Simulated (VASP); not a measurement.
Here is the system:

```yaml
crystal:
  lattice:
    - [0.00000, 2.91193, 2.85484]
    - [2.85484, 0.00000, 2.85484]
    - [2.85484, 2.91193, 0.00000]
  atoms:
    - { symbol: Li, position: [0.25000, 0.25000, 0.25000] }
    - { symbol: Li, position: [0.75000, 0.75000, 0.75000] }
    - { symbol: S, position: [0.00000, 0.00000, 0.00000] }
```

All values below come from PBE GGA, VASP's PBE PAW potentials (set 64) (plane waves; VASP). Numerical set-up: 600 eV cut-off, 6×6×6 Γ-centred mesh, Gaussian smearing of 0.050 eV, potentials Li_sv S.

### Question
Give the stress tensor in GPa (positive for a compressed cell).

### Answer

```
-0.54   0.00   0.00
 0.00  -1.83   0.00
 0.00   0.00  -0.54
```
The pressure is its mean diagonal, -0.97 GPa.

The compound is Li2S in the antifluorite structure. This cell was strained or had an atom moved on purpose.
